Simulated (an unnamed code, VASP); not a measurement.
# Ga12Ge13O44 (amorphous 32Ga2O3-68GeO2 (mol %)) in two plane-wave programs, part 2 of 2

One calculation is typed for both programs; each brings its own data sets. How far apart do they land? The cell is taken from a series of runs on this material, whose earlier steps may have relaxed, scaled, displaced or heated it; both programs get it as it stands.

VASP 6.6.1 and the unnamed code.

So far. Step 2 (VASP: single point, PBE): The run ends at a pressure of -2.75 GPa, with forces up to 2.4 eV/Å.

## (3) the unnamed code: single point, PBE

Level of this step: the unnamed code beside VASP: Kohn-Sham DFT, plane waves, PBE (unnamed code).

The unnamed code runs on its default PAW (the set named soft_2) files.

The same cell, functional, mesh and smearing now go to the unnamed code, which takes its cutoff from its data sets.

The input, input.yaml:

```yaml
crystal:
  lattice:
    - [10.3277, 0.0, 0.0]
    - [0.0, 10.3277, 0.0]
    - [0.0, 0.0, 10.3277]
  atoms:
    - { symbol: Ga, position: [0.20158, 0.64736, 0.46163] }
    - { symbol: Ga, position: [0.26316, 0.88488, 0.25313] }
    - { symbol: Ga, position: [0.25625, 0.96272, 0.57822] }
    - { symbol: Ga, position: [0.73908, 0.56668, 0.55691] }
    - { symbol: Ga, position: [0.03764, 0.10281, 0.69058] }
    - { symbol: Ga, position: [0.76713, 0.30282, 0.66251] }
    - { symbol: Ga, position: [0.97754, 0.80276, 0.60745] }
    - { symbol: Ga, position: [0.12549, 0.94787, 0.92421] }
    - { symbol: Ga, position: [0.75214, 0.26798, 0.35213] }
    - { symbol: Ga, position: [0.05783, 0.39616, 0.67032] }
    - { symbol: Ga, position: [0.50933, 0.10388, 0.47913] }
    - { symbol: Ga, position: [0.49431, 0.78006, 0.43444] }
    - { symbol: Ge, position: [0.34768, 0.23052, 0.73596] }
    - { symbol: Ge, position: [0.40817, 0.60264, 0.17073] }
    - { symbol: Ge, position: [0.32299, 0.32028, 0.29997] }
    - { symbol: Ge, position: [0.72765, 0.51052, 0.11435] }
    - { symbol: Ge, position: [0.8997, 0.57771, 0.83452] }
    - { symbol: Ge, position: [0.80591, 0.09791, 0.91539] }
    - { symbol: Ge, position: [0.42916, 0.55005, 0.66589] }
    - { symbol: Ge, position: [0.20513, 0.62327, 0.90357] }
    - { symbol: Ge, position: [0.72042, 0.9886, 0.6422] }
    - { symbol: Ge, position: [0.66186, 0.01526, 0.19532] }
    - { symbol: Ge, position: [0.7793, 0.73175, 0.33358] }
    - { symbol: Ge, position: [0.38055, 0.11009, 0.04727] }
    - { symbol: Ge, position: [0.07156, 0.1401, 0.37041] }
    - { symbol: O, position: [0.18045, 0.72954, 0.30393] }
    - { symbol: O, position: [0.17416, 0.98267, 0.75134] }
    - { symbol: O, position: [0.12727, 0.76775, 0.9257] }
    - { symbol: O, position: [0.80795, 0.62069, 0.21643] }
    - { symbol: O, position: [0.38904, 0.10281, 0.63289] }
    - { symbol: O, position: [0.37451, 0.93701, 0.42463] }
    - { symbol: O, position: [0.67286, 0.14546, 0.5961] }
    - { symbol: O, position: [0.41032, 0.38111, 0.68659] }
    - { symbol: O, position: [0.71886, 0.87285, 0.2669] }
    - { symbol: O, position: [0.12111, 0.08162, 0.52087] }
    - { symbol: O, position: [0.34726, 0.23459, 0.15506] }
    - { symbol: O, position: [0.94373, 0.2503, 0.64026] }
    - { symbol: O, position: [0.73415, 0.36446, 0.19386] }
    - { symbol: O, position: [0.56376, 0.55821, 0.11793] }
    - { symbol: O, position: [0.31855, 0.60908, 0.77981] }
    - { symbol: O, position: [0.8059, 0.53992, 0.96578] }
    - { symbol: O, position: [0.97001, 0.06328, 0.88388] }
    - { symbol: O, position: [0.38521, 0.64709, 0.52879] }
    - { symbol: O, position: [0.42607, 0.25166, 0.40899] }
    - { symbol: O, position: [0.59376, 0.5748, 0.67159] }
    - { symbol: O, position: [0.42757, 0.75296, 0.24696] }
    - { symbol: O, position: [0.63916, 0.11224, 0.33047] }
    - { symbol: O, position: [0.76979, 0.24403, 0.84421] }
    - { symbol: O, position: [0.06647, 0.52751, 0.84983] }
    - { symbol: O, position: [0.29907, 0.59998, 0.04179] }
    - { symbol: O, position: [0.13559, 0.01571, 0.27919] }
    - { symbol: O, position: [0.35309, 0.48378, 0.27872] }
    - { symbol: O, position: [0.51074, 0.02852, 0.11927] }
    - { symbol: O, position: [0.87332, 0.71632, 0.47363] }
    - { symbol: O, position: [0.91191, 0.17605, 0.35624] }
    - { symbol: O, position: [0.76442, 0.06551, 0.07289] }
    - { symbol: O, position: [0.88672, 0.96774, 0.61662] }
    - { symbol: O, position: [0.72073, 0.99484, 0.80895] }
    - { symbol: O, position: [0.60981, 0.90322, 0.54985] }
    - { symbol: O, position: [0.64388, 0.66643, 0.41479] }
    - { symbol: O, position: [0.16799, 0.27665, 0.34673] }
    - { symbol: O, position: [0.15199, 0.80322, 0.5613] }
    - { symbol: O, position: [0.12073, 0.51772, 0.55719] }
    - { symbol: O, position: [0.18154, 0.26257, 0.73235] }
    - { symbol: O, position: [0.9022, 0.72233, 0.75371] }
    - { symbol: O, position: [0.26294, 0.98909, 0.04529] }
    - { symbol: O, position: [0.73479, 0.39051, 0.49165] }
    - { symbol: O, position: [0.85972, 0.4838, 0.69846] }
    - { symbol: O, position: [0.387, 0.17698, 0.89228] }
kpoints:
  mp_grid: { grid: [1, 1, 1] }
hamiltonian:
  xc: pbe
scf:
  occupations: { method: fermi_dirac, width: 0.05 }
output:
  forces: true
  eigenvalues: true
  populations: true
  stress: true
```

Run with:

```bash
dft run input.yaml --threads 8 --pin off --max-ram 15872MiB --backend cpu --events-out ev --progress --plain --runs-dir out
```

Numbers of over 12 decimals in the logs are rounded to 6 here.

The program printed:

```text
Engine: dft, aarch64-unknown-linux-gnu
Pseudopotentials: kind: paw
Pseudopotential: Ga, paw, valence charge 13, recommended cutoff 420 eV (normal), Ga.paw
Pseudopotential: Ge, paw, valence charge 14, recommended cutoff 420 eV (normal), Ge.paw
Pseudopotential: O, paw, valence charge 6, recommended cutoff 420 eV (normal), O.paw
Functional definition: PBE
  parameter kappa = 0.804
  parameter beta = 0.066725
  exchange = pbe_x(kappa = kappa, mu = beta*pi^2/3)
  correlation = pbe_c(beta = beta)
Crystal: 69 atoms, lattice volume = 1101.567 Å³
Basis set: ecut = 420 eV, 21559 PW (Γ), exchange–correlation on 144×144×144 points (8 copies of the dense FFT grid, shifted against one another)
Bands: 370, of which v1, the nominal top of the filled ones, is band 301 counted from 1 (300 counted from 0)
Symmetry: 1 space group operations
Space group: P1 (ITA 1), of the structure as read, at distance tolerance 1.0e-4 Å
k-points: 1
Non-local potential: Ga, projectors of the file, l = 0: 2, l = 1: 2, l = 2: 3, l = 3: 1
Non-local potential: Ge, projectors of the file, l = 0: 2, l = 1: 2, l = 2: 3, l = 3: 1
Non-local potential: O, projectors of the file, l = 0: 2, l = 1: 2, l = 2: 1
PAW form: soft (Blöchl's): semilocal exchange-correlation on the pseudo side does not see the compensation charge
PAW one-centre angular grid: Ga, 590 points (default); XC on 64 Gauss nodes
PAW one-centre angular grid: Ge, 590 points (default); XC on 64 Gauss nodes
PAW one-centre angular grid: O, 110 points (default); XC on 64 Gauss nodes
Initial density: superposition of atomic densities (neutral atoms: chi_scale 0, normalization atom), corrected by the library's trained network
Initial wavefunctions: pseudopotential atomic-orbital guess
Functional: x = pbe(κ = 0.804, μ = 0.219515), c = pbe(β = 0.066725)
SCF iter   1: F=—  HF=-126191.050828 eV  |F-HF|=—  |Δ(HF+E_count)|=         —  Δρ=2.94e-3  dr2=9.90e-2  ethr=1.77e-3  ⟨swp⟩=5.0  Hψ=1356  notcnv=0  defer=45
preconditioner: auto → Resta (q_TF=auto, 2.467 Å⁻¹)  ε∞=3.1  [insulator: Δε(μ)=0.989 eV  Ē_g=18.821 eV  σ=0.050 eV  W_gap=1.00  n_scr=256 (ndim 8)  ℏωp=27.5 eV  f_vac=0.267  D(μ)=0.00/eV (n_scr^D=0)  ε∞_Penn≈3.1  vacuum switching on, ρ_ref=2.6e-2 e/Å³]
SCF iter   2: F=—  HF=-126191.047560 eV  |F-HF|=—  |Δ(HF+E_count)|=   3.27e-3  Δρ=1.61e-3  dr2=1.84e-2  ethr=1.64e-5  ⟨swp⟩=2.0  Hψ=662  notcnv=0  defer=60
SCF iter   3: F=—  HF=-126191.047831 eV  |F-HF|=—  |Δ(HF+E_count)|=   2.72e-4  Δρ=7.20e-4  dr2=5.63e-3  ethr=3.06e-6  ⟨swp⟩=2.0  Hψ=518  notcnv=0  defer=60
SCF iter   4: F=—  HF=-126191.047625 eV  |F-HF|=—  |Δ(HF+E_count)|=   2.06e-4  Δρ=2.52e-4  dr2=6.16e-4  ethr=9.36e-7  ⟨swp⟩=2.0  Hψ=508  notcnv=0  defer=60
SCF iter   5: F=—  HF=-126191.047697 eV  |F-HF|=—  |Δ(HF+E_count)|=   7.19e-5  Δρ=1.19e-4  dr2=1.44e-4  ethr=1.02e-7  ⟨swp⟩=2.0  Hψ=527  notcnv=0  defer=60
SCF iter   6: F=—  HF=-126191.047710 eV  |F-HF|=—  |Δ(HF+E_count)|=   1.28e-5  Δρ=3.89e-5  dr2=1.51e-5  ethr=2.39e-8  ⟨swp⟩=2.0  Hψ=508  notcnv=0  defer=60
SCF iter   7: F=—  HF=-126191.048670 eV  |F-HF|=—  |Δ(HF+E_count)|=   9.60e-4  Δρ=1.57e-5  dr2=2.19e-6  ethr=2.50e-9  ⟨swp⟩=2.0  Hψ=608  notcnv=0  defer=60
SCF iter   8: F=—  HF=-126191.048671 eV  |F-HF|=—  |Δ(HF+E_count)|=   9.37e-7  Δρ=5.57e-6  dr2=2.78e-7  ethr=3.64e-10  ⟨swp⟩=2.0  Hψ=534  notcnv=0  defer=60
SCF iter   9: F=-126191.048671 eV  HF=-126191.048671 eV  |F-HF|=8.75e-9  |Δ(HF+E_count)|=   1.32e-7  Δρ=2.50e-6  dr2=5.87e-8  ethr=1.66e-11  ⟨swp⟩=12.0  Hψ=1634  notcnv=0
SCF 1 converged in 9 iterations: F = -126191.048671 eV  dr2 = 5.87e-8
  greatest PAW one-centre occupation: 0.999 electrons in one spin orbital (limit 2), on the Ge atom at site 18 (counted from 0), in its partial waves of l = 2
SCF converged after 9 iterations
Free energy (F): -126191.048671 eV
Harris-Foulkes:  -126191.048671 eV  (|F-HF|=8.75e-9)
Internal energy: -126191.048327 eV  (E = F + TS)
E sigma→0 (E₀):  -126191.048499 eV
Entropy (-TS):   -0.000344 eV (-0.005 meV/atom)
Fermi energy:    3.958923 eV
--- Per-component energies (eV) ---
  E_band       = -5197.768619
  E_kinetic    = 10503.698489
  E_local      = -98867.181152  (includes V_loc(G=0)·N_el)
  E_nonlocal   = 12854.544894
  E_hartree    = 43415.159578
  E_xc         = -4981.251897
  E_vxc        = -5586.052579  (∫ρ·V_xc dr)
  E_paw        = -57298.199653  (= ΣΔE_a)
  E_vpaw       = -10933.210376  (= ΣTr[D̂ρ^β])
  E_aug_tail   = 0.111437  (compensation charges beyond the density's cutoff)
  E_ewald      = -31817.930023
  E_smearing   = -0.000344  (= −TS)
  E_closure    = 0.000000  (closes the sum)
  Σ components = -126191.048671   (vs F -126191.048671, Δ=0.00e0)
--- Forces (eV/Å), atoms counted from 1 ---
  atom   1  Ga    -0.28263735     0.25492997     0.49266510
  atom   2  Ga    -1.19223909    -0.15059262     1.29107613
  atom   3  Ga    -0.80815666     0.45101294    -0.16545811
[...]
atom  10  Ga     1.12752916    -0.02410530    -0.74832242
  atom  11  Ga    -0.47031359     0.54767633     0.09282415
  atom  12  Ga    -0.05306852    -0.37542066     0.33356908
  atom  13  Ge    -0.59867180     1.00180064     0.30231454
  atom  14  Ge     0.28718367    -0.82050656    -0.60113758
  atom  15  Ge     0.11258091    -1.83306822    -0.56934933
  atom  16  Ge    -0.75395343     0.18773128     1.13879360
  atom  17  Ge     0.49172394     0.88597725     0.51077377
  atom  18  Ge    -0.73724618     0.05421109    -1.59286853
  atom  19  Ge    -0.23015378    -0.69467860     0.38528592
  atom  20  Ge     0.56145887     0.47532776    -0.15408353
  atom  21  Ge     0.15662875    -0.20276626     0.59164640
  atom  22  Ge    -0.25951364    -0.00745111    -1.08391467
  atom  23  Ge    -0.56788239     0.26502332    -0.36832592
  atom  24  Ge     0.00382286     1.35626714     0.33360992
  atom  25  Ge     0.85012979     0.04530153    -0.85777746
  atom  26  O      0.04458610    -0.13855842    -0.02559875
  atom  27  O     -0.62098485     0.56697601    -0.22339402
  atom  28  O     -0.84249965     1.40956840     0.42033038
  atom  29  O      1.64844502    -0.02989587    -0.59878316
  atom  30  O      0.48609679    -1.53704563    -1.21757808
[...]
atom  62  O     -0.30814656     0.04642549     0.28211910
  atom  63  O     -0.01459336     0.03518937    -0.23510766
  atom  64  O     -1.98641185     0.23855200    -0.04824160
  atom  65  O     -0.20951910     1.63945351    -0.51338712
  atom  66  O     -1.25836152    -1.60907932     0.21442254
  atom  67  O      0.11916267    -0.38812455     0.89822187
  atom  68  O     -0.95214395    -1.37746612    -1.52358515
  atom  69  O      0.71422525     0.16624595     0.03123762
  max |Σ_I F_I| component: 1.52e-4 eV/Å
--- Stress (GPa, compression-positive) ---
       -2.880475       0.125235      -0.940358
        0.125235      -2.589817       2.455707
       -0.940358       2.455707      -2.012241
  P = ⅓ Tr σ = -2.4942 GPa (-24.942 kbar)
--- Band table (eV) ---
  k-point 0: bands = [... 297 lower, 3.0518, 3.1735, 3.2060, 3.5273, 4.3904, 6.0282, 6.4333, 6.5470, ... 65 higher]
--- Löwdin populations: 69 sites ---
  site symbol       q [e]
     0     Ga     11.9557
     1     Ga     11.9625
     2     Ga     11.9326
     3     Ga     11.9281
     4     Ga     11.9716
     5     Ga     11.9398
     6     Ga     11.9222
     7     Ga     11.8847
     8     Ga     11.8919
     9     Ga     11.9412
    10     Ga     11.9751
    11     Ga     11.9640
    12     Ge     12.3716
    13     Ge     12.3655
    14     Ge     12.3630
    15     Ge     12.3493
    16     Ge     12.3683
    17     Ge     12.3775
    18     Ge     12.3787
    19     Ge     12.3663
    20     Ge     12.4028
    21     Ge     12.3444
    22     Ge     12.3648
    23     Ge     12.3703
[...]
61      O      6.6427
    62      O      6.7007
    63      O      6.7092
    64      O      6.7219
    65      O      6.6765
    66      O      6.6417
    67      O      6.6576
    68      O      6.7527
  spilling = 0.004350 (of n_electrons = 602.000000)
```

Run time: 6.8 s. Hardware: 8 threads of Arm Neoverse V2, shared host; peak memory 1.5 GiB.

The run ends at a pressure of -2.49 GPa, with forces up to 2.5 eV/Å.

## (4) Side by side

Known differences besides the potentials themselves: the cutoff is 420 eV in the unnamed code and 600 eV in VASP (PREC = Accurate, projectors in real space). Total energies have different zeros and are not compared.

Both answers:

| quantity | unnamed code | VASP | difference |
| --- | --- | --- | --- |
| pressure (GPa) | -2.49 | -2.75 | +0.25 |
| gap on the k mesh (eV) | 0.863 | 0.835 | +0.028 |

Forces on 8 of the 69 atoms, those with the largest forces and the largest differences (eV/Å; atoms numbered as in POSCAR):

| atom | unnamed code x, y, z | VASP x, y, z |
| --- | --- | --- |
| O35 | 0.335, -0.696, 2.378 | 0.307, -0.660, 2.283 |
| O42 | 2.365, -0.757, 0.111 | 2.312, -0.744, 0.136 |
| O44 | 1.647, -0.659, 1.537 | 1.591, -0.607, 1.481 |
| O51 | 0.577, -1.607, -1.471 | 0.537, -1.548, -1.445 |
| O55 | -1.893, 0.437, -0.241 | -1.796, 0.407, -0.233 |
| O57 | 2.301, -0.736, -0.594 | 2.242, -0.712, -0.589 |
| O58 | -1.194, -1.502, 1.205 | -1.174, -1.480, 1.171 |
| O68 | -0.952, -1.377, -1.524 | -0.933, -1.355, -1.481 |

The forces differ by 28 meV/Å r.m.s., which is 3.4 % of the r.m.s. force of 0.829 eV/Å (both taken over all components). A gap on the mesh is an upper bound, since the band edges may lie between its points.

## (5) Summary of results

```yaml
r_m_s_force_difference_single_point_pbe: 3.4 % of the r.m.s. force
```

In words: The r.m.s. force difference is 3.4 % of the r.m.s. force (single point, PBE), beyond the 3 % picked in this series as the mark of a large difference. What causes the difference of the single point, PBE pair stays open here. How closely two codes agree says nothing of how well the functional describes the real material.

[Lines on the potential files, build, host, timing and source positions are cut from VASP's logs without a mark.]

[Logs are printed without paths, hosts, clocks, repeated set-up lines and the standing remarks that a program may print on its own settings, such as how far it seeks lower states.]

[Hosts, paths, dates, database ids (printed as entryN), source tags and the programs' standing remarks are cut or masked in the printed files.]

[VASP runs that did not converge can be left out without a line of their own.]
